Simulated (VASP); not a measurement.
# Ti3Nb (Immm) in VASP: a series of runs

The runs below take Ti3Nb through single point, with PBE.

Everything below comes from runs of VASP 6.6.1. Logs are shortened: lines on timing, memory, paths and dates and some standing lists are left out, and cuts for length are marked.

### Step 1. The cell of the first run

It takes space group Immm (No. 71, orthorhombic). The conventional cell has a = 3.380 Å, b = 4.635 Å, c = 8.885 Å, α = 90.00°, β = 90.00°, γ = 90.00°. Within 3.6 Å of Nb (site symmetry mmm) lie 12 Ti at 2.73 to 3.26 Å and 2 Nb at 3.38 Å. Within 3.6 Å of Ti (site symmetry mm2) lie 4 Nb at 2.73 to 3.26 Å and 10 Ti at 2.85 to 3.38 Å. Within 3.8 Å of Ti (site symmetry mmm) lie 10 Ti at 2.85 to 3.38 Å and 4 Nb at 2.87 Å.

### Step 2. Single point, PBE

File INCAR:

```
PREC     = Accurate       # precision mode
ENCUT    = 500            # plane-wave cutoff, eV
EDIFF    = 1E-6           # SCF threshold, eV
ISMEAR   = 0              # smearing method
SIGMA    = 0.1            # smearing width, eV
LREAL    = F              # projectors in reciprocal space
LASPH    = T              # aspherical terms in the spheres
NELM     = 120            # most SCF steps
ALGO     = Normal         # electronic algorithm
ISIF     = 2              # what is computed and relaxed
LWAVE    = F              # write WAVECAR
LCHARG   = F              # write CHGCAR
GGA      = PE             # functional
NBANDS   = 32             # bands
GGA_COMPAT= F
```

File KPOINTS:

```
regular mesh
0
Gamma
  14 14 14
```

File POSCAR:

```
Ti3Nb
1.0
    0.0000000000     -3.3799238307      0.0000000000
   -3.2772190975      0.0000000000     -3.2772190925
    4.7798664579      1.6899619154     -1.5026473677
Nb Ti
1 3
Direct
    0.5000000000      0.5000000000      0.0000000000
    0.2417552051      0.7417552051      0.4835104102
    0.7582447949      0.2582447949      0.5164895898
    0.0000000000      0.0000000000      0.0000000000
```

Potentials or basis: VASP PAW PBE potentials, release 64 (Nb_sv, Ti_sv).

The run is started by

```console
$ cat potpaw_PBE.64/Nb_sv/POTCAR potpaw_PBE.64/Ti_sv/POTCAR > POTCAR
$ mpirun -np 1 vasp_std > vasp.out
```

OUTCAR:

```text
PREC = Accurate
   ENCUT = 500
   EDIFF = 1E-6
   ISMEAR = 0
   LREAL = F
   LASPH = T
   NELM = 120
   ISIF = 2
   GGA = PE

 ion  position               nearest neighbor table
   1  0.500  0.500  0.000-   2 2.73   3 2.73   3 2.73   2 2.73   4 2.87   4 2.87   4 2.87   4 2.87

   2  0.242  0.742  0.484-   1 2.73   1 2.73   4 2.85   4 2.85   3 2.87   3 2.87   3 2.87   3 2.87

   3  0.758  0.258  0.516-   1 2.73   1 2.73   4 2.85   4 2.85   2 2.87   2 2.87   2 2.87   2 2.87

   4  0.000  0.000  0.000-   3 2.85   2 2.85   2 2.85   3 2.85   1 2.87   1 2.87   1 2.87   1 2.87

  LATTYP: Found a body centered orthorhombic cell.
 ALAT       =     3.3799238307
 B/A-ratio  =     1.3712402773
 C/A-ratio  =     2.6287031009

  Lattice vectors:

 A1 = (  -4.7798664579,  -1.6899619154,   1.5026473677)
 A2 = (  -1.5026473604,   1.6899619153,   4.7798664602)
 A3 = (   1.5026473604,   1.6899619154,  -4.7798664602)

Analysis of symmetry for initial positions (statically):
=====================================================================
 Subroutine PRICEL returns:
 Original cell was already a primitive cell.

 Routine SETGRP: Setting up the symmetry group for a
 body centered orthorhombic supercell.

 Subroutine GETGRP returns: Found  8 space group operations
 (whereof  8 operations were pure point group operations)
 out of a pool of  8 trial point group operations.

The static configuration has the point symmetry D_2h.

Analysis of symmetry for dynamics (positions and initial velocities):
=====================================================================
 Subroutine PRICEL returns:
 Original cell was already a primitive cell.

 Routine SETGRP: Setting up the symmetry group for a
 body centered orthorhombic supercell.

 Subroutine GETGRP returns: Found  8 space group operations
 (whereof  8 operations were pure point group operations)
 out of a pool of  8 trial point group operations.

The dynamic configuration has the point symmetry D_2h.

 Subroutine INISYM returns: Found  8 space group operations
 (whereof  8 operations are pure point group operations),
 and found     1 'primitive' translations

----------------------------------------------------------------------------------------

[... 92 lines left out ...]
   LSORBIT =      F    spin-orbit coupling
   LASPH  =      T    aspherical Exc in radial PAW
   ENCUT  =  500.0 eV  36.75 Ry    6.06 a.u.   6.16  8.45  9.64*2*pi/ulx,y,z
   NELM   =    120;   NELMIN=  2; NELMDL= -5     # of ELM steps
   EDIFF  = 0.1E-05   stopping-criterion for ELM
   LREAL  =      F    real-space projection
   EDIFFG = 0.1E-04   stopping-criterion for IOM
   NSW    =      0    number of steps for IOM
   IBRION =     -1    ionic relax: 0-MD 1-quasi-New 2-CG
   NFREE  =      0    steps in history (QN), initial steepest desc. (CG)
   ISIF   =      2    stress and relaxation
   ISYM   =      2    0-nonsym 1-usesym 2-fastsym
   POTIM  = 0.5000    time-step for ionic-motion
   TEBEG  =    0.0;   TEEND  =   0.0 temperature during run
   PSTRESS=    0.0 pullay stress
   NELECT =      49.0000    total number of electrons
   NUPDOWN=      -1.0000    fix difference up-down
   EMIN   =  10.00;   EMAX   =-10.00  energy-range for DOS
   EFERMI =   0.00;   METHOD = LEGACY
   ISMEAR =     0;   SIGMA  =   0.10  broadening in eV -4-tet -1-fermi 0-gaus
   EFERMI_NEDOS =   21; number of points for ismear=-14 and -15
   IALGO  =     38    algorithm
   IMIX   =      4    mixing-type and parameters
     AMIX     =   0.40;   BMIX     =  1.00
     AMIX_MAG =   1.60;   BMIX_MAG =  1.00
  volume/ion in A,a.u.               =      17.40       117.40
  Fermi-wavevector in a.u.,A,eV,Ry     =   1.456437  2.752266 28.860780  2.121207
  Thomas-Fermi vector in A             =   2.573355
   LORBIT       =      0    0 simple, 1 ext, 2 COOP (PROOUT), +10 PAW based schemes
   GGA     = PE    functional components
   LHFCALC =     F    Hartree Fock is set to
   AEXX    =    0.0000 exact exchange contribution
   IVDW    =     0    specifies the selected vdW correction
   LEPSILON=     F    determine dielectric tensor
   LRPA    =     F    only Hartree local field effects (RPA)
 non-spin polarized calculation
 Gauss-broadening in eV      SIGMA  =   0.10
  energy-cutoff  :      500.00
  volume of cell :       69.59
 maximum number of plane-waves:      1790
 NGX is ok and might be reduce to    28
   NGX = 13   NGY = 17   NGZ = 19

 number of electron      48.9999999 magnetization

 Free energy of the ion-electron system (eV)
  ---------------------------------------------------
  ext. energy  EPLUGINS =         0.00000000
  ---------------------------------------------------
  free energy    TOTEN  =       -33.44002742 eV

  energy without entropy =      -33.40013100  energy(sigma->0) =      -33.42007921

 E-fermi :   8.9563     XC(G=0): -11.7865

 val. band max:        8.9561431948   @ k =  -0.4286   0.2857   0.0714
 cond. band min:       8.9563268456   @ k =   0.2143   0.2857   0.2143
 fundamental gap:      0.0001836509
 Fermi energy:         8.9562514616

 k-point     1 :       0.0000    0.0000    0.0000
  band No.  band energies     occupation
      1     -47.5360      2.00000
      2     -47.4377      2.00000
      3     -47.3953      2.00000
      4     -45.0586      2.00000
      5     -24.0235      2.00000
      6     -23.9610      2.00000
[... 829 lines left out ...]
     31      11.3969      0.00000
     32      11.4673      0.00000

 [... further k-points ...]

------------------------ aborting loop because EDIFF is reached ----------------------------------------

  FORCE on cell =-STRESS in cart. coord.  units (eV):
  Direction    XX          YY          ZZ          XY          YZ          ZX
  --------------------------------------------------------------------------------------
  -------------------------------------------------------------------------------------
  Total       -0.1186152     -0.1134051     -0.1186152     -0.0000000      0.0000000     -0.0088979
  in kB       -2.7308963     -2.6109415     -2.7308963     -0.0000000      0.0000000     -0.2048569
  external PRESSURE =      -2.6909114 kB  Pullay stress =       0.0000000 kB

 VOLUME and BASIS-vectors are now :
 -----------------------------------------------------------------------------
  energy-cutoff  :      500.00
  volume of cell :       69.59
      direct lattice vectors                 reciprocal lattice vectors
     0.000000000 -3.379923831  0.000000000     0.079585977 -0.295864656 -0.079585977
    -3.277219098  0.000000000 -3.277219093    -0.072982401  0.000000000 -0.232154354
     4.779866458  1.689961915 -1.502647368     0.159171954  0.000000000 -0.159171954

 POSITION                                       TOTAL-FORCE (eV/Angst)
 -----------------------------------------------------------------------------------
     -1.63861     -1.68996     -1.63861        -0.000000     -0.000000      0.000000
     -0.11978      0.00000     -3.15744         0.005079      0.000000     -0.005079
      1.62243     -1.68996     -1.62243        -0.005079     -0.000000      0.005079
      0.00000      0.00000      0.00000        -0.000000      0.000000      0.000000
 -----------------------------------------------------------------------------------
    total drift:                               -0.000000     -0.000000      0.000000

  FREE ENERGIE OF THE ION-ELECTRON SYSTEM (eV)
  ---------------------------------------------------
  free  energy   TOTEN  =       -33.4400274188 eV

  energy  without entropy=      -33.4001309991  energy(sigma->0) =      -33.42007921
```

Wall time 31 min (1 thread of Intel Xeon 8259CL, shared host); peak memory 0.79 GiB.

Results:

| Item | Value |
| --- | --- |
| Free energy | -33.4400 eV |
| Pressure | -0.3 GPa |
| Largest force | 0.007 eV/Å |
| Band gap on the k mesh | zero (an odd number of electrons rules out a gap without spin polarisation) |

Forces in eV/Å, atoms in the order of the input:
```
Nb   0.000  0.000  0.000
Ti   0.005  0.000 -0.005
Ti  -0.005  0.000  0.005
Ti   0.000  0.000  0.000
```

### Step 3. Single point, PBE

This run uses another cell than the first one, of 17.82 Å³/atom.

File INCAR:

```
PREC = Accurate
ENCUT = 500
EDIFF = 1E-6
ISMEAR = 0
SIGMA = 0.1
LREAL = F
LASPH = T
NELM = 120
ALGO = Normal
ISIF = 2
LWAVE = F
LCHARG = F
GGA = PE
NBANDS = 32
GGA_COMPAT = F
```

File KPOINTS:

```
Automatic mesh
0
Gamma
  6 6 6
```

File POSCAR:

```
Ti3Nb
1.0
    0.0000000000     -3.2909081000      0.0000000000
   -3.2909081000      0.0000000000     -3.2909081000
    4.9363621400      1.6454540500     -1.6454540500
Nb Ti
1 3
Direct
    0.5000000000      0.5000000000      0.0000000000
    0.2500000000      0.7500000000      0.5000000000
    0.7500000000      0.2500000000      0.5000000000
    0.0000000000      0.0000000000      0.0000000000
```

Potentials or basis: VASP PAW PBE potentials, release 64 (Nb_sv, Ti_sv).

The run is started by

```console
$ cat potpaw_PBE.64/Nb_sv/POTCAR potpaw_PBE.64/Ti_sv/POTCAR > POTCAR
$ mpirun -np 1 vasp_std > vasp.out
```

Wall time 83 s (1 thread of Intel Xeon 8481C, shared host); peak memory 0.23 GiB.

Results (log left out):

```
Free energy            : -33.3931 eV
Pressure               : -3.5 GPa
Largest force          : 0.220 eV/Å
Band gap on the k mesh : zero (an odd number of electrons rules out a gap without spin polarisation)
```

Forces in eV/Å, atoms in the order of the input:
```
Nb   0.000  0.000  0.000
Ti  -0.155  0.000  0.155
Ti   0.155  0.000 -0.155
Ti   0.000  0.000  0.000
```

Stress tensor (GPa, compression positive):
```
-3.73  0.00  0.19
 0.00 -2.93  0.00
 0.19  0.00 -3.73
```

Levels at points of the mesh, in eV from the Fermi level:
```csv
k point,band 22,band 23,band 24,band 25,band 26,band 27
"(0.00, 0.00, 0.00)",-0.90,-0.70,0.74,0.84,0.85,1.12
"(0.50, 0.00, 0.00)",-0.83,-0.74,-0.52,-0.21,-0.16,0.35
"(0.00, 0.50, 0.00)",-0.79,0.09,0.23,0.46,0.58,1.11
"(0.50, 0.50, 0.00)",-0.87,-0.51,-0.46,-0.31,0.05,1.16
"(0.00, 0.00, 0.50)",-0.69,-0.17,0.15,0.19,0.45,1.32
```

Caveat: the cell stands under tension.
